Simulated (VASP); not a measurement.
Consider the following.

```
ZrB2
1.0
    1.58463    -2.74466     0.00000
    1.58463     2.74466     0.00000
    0.00000     0.00000     3.54693
Zr B
1 2
Direct
  0.00000   0.00000   0.00000
  0.33333   0.66667   0.50000
  0.66667   0.33333   0.50000
```

All values below come from PBE GGA, VASP's PBE PAW potentials (set 64) (plane waves; VASP). Settings: 600 eV cut-off, 10×10×8 Γ-centred mesh, first-order Methfessel-Paxton smearing of 0.10 eV, potentials Zr_sv B.

Each row applies one change to this cell, which was relaxed at other settings and keeps the small stress of the first row; at a fixed cut-off the stress holds a Pulay part, so it need not integrate to ΔE exactly. Stress is in GPa, positive when the cell is compressed.

```json
[
 {"change": "none", "ΔE (meV/atom)": "0.0", "σxx": "0.18", "σyy": "0.18", "σzz": "0.09", "largest shear component, with its sign (GPa)": "0.00", "largest force (eV/Å)": "0.000"},
 {"change": "uniaxial strain of +1.0 % along x", "ΔE (meV/atom)": "1.6", "σxx": "-5.27", "σyy": "-0.41", "σzz": "-1.05", "largest shear component, with its sign (GPa)": "0.00", "largest force (eV/Å)": "0.016"},
 {"change": "atom 2 (B) moved by -0.050 Å along y", "ΔE (meV/atom)": "[?]", "σxx": "[?]", "σyy": "[?]", "σzz": "[?]", "largest shear component, with its sign (GPa)": "[?]", "largest force (eV/Å)": "[?]"},
 {"change": "atom 1 (Zr) moved by 0.150 Å along x", "ΔE (meV/atom)": "[?]", "σxx": "[?]", "σyy": "[?]", "σzz": "[?]", "largest shear component, with its sign (GPa)": "[?]", "largest force (eV/Å)": "[?]"},
 {"change": "isotropic strain of +4.0 %", "ΔE (meV/atom)": "96.8", "σxx": "-23.05", "σyy": "-23.05", "σzz": "-20.54", "largest shear component, with its sign (GPa)": "0.00", "largest force (eV/Å)": "0.000"},
 {"change": "atom 2 (B) moved by 0.025 Å along z", "ΔE (meV/atom)": "1.0", "σxx": "0.22", "σyy": "0.22", "σzz": "0.10", "largest shear component, with its sign (GPa)": "0.00", "largest force (eV/Å)": "0.236"},
 {"change": "biaxial strain of -1.0 % in the xz plane", "ΔE (meV/atom)": "4.3", "σxx": "7.29", "σyy": "2.07", "σzz": "5.92", "largest shear component, with its sign (GPa)": "0.00", "largest force (eV/Å)": "0.015"},
 {"change": "isotropic strain of +1.5 %", "ΔE (meV/atom)": "14.2", "σxx": "-9.96", "σyy": "-9.96", "σzz": "-9.05", "largest shear component, with its sign (GPa)": "0.00", "largest force (eV/Å)": "0.000"},
 {"change": "isotropic strain of -1.0 %", "ΔE (meV/atom)": "7.6", "σxx": "8.05", "σyy": "8.05", "σzz": "7.30", "largest shear component, with its sign (GPa)": "0.00", "largest force (eV/Å)": "0.000"}
]
```

Question: Some entries are withheld; supply them.

Answer: 
- atom 2 (B) moved by -0.050 Å along y, ΔE (meV/atom): 6.3
- atom 2 (B) moved by -0.050 Å along y, σxx: 0.81
- atom 2 (B) moved by -0.050 Å along y, σyy: 0.18
- atom 2 (B) moved by -0.050 Å along y, σzz: 0.14
- atom 2 (B) moved by -0.050 Å along y, largest shear component, with its sign (GPa): 0.00
- atom 2 (B) moved by -0.050 Å along y, largest force (eV/Å): 0.780
- atom 1 (Zr) moved by 0.150 Å along x, ΔE (meV/atom): 48.6
- atom 1 (Zr) moved by 0.150 Å along x, σxx: 1.39
- atom 1 (Zr) moved by 0.150 Å along x, σyy: 0.64
- atom 1 (Zr) moved by 0.150 Å along x, σzz: 3.00
- atom 1 (Zr) moved by 0.150 Å along x, largest shear component, with its sign (GPa): 0.00
- atom 1 (Zr) moved by 0.150 Å along x, largest force (eV/Å): 1.941

The compound is ZrB2 in the AlB2 type structure.
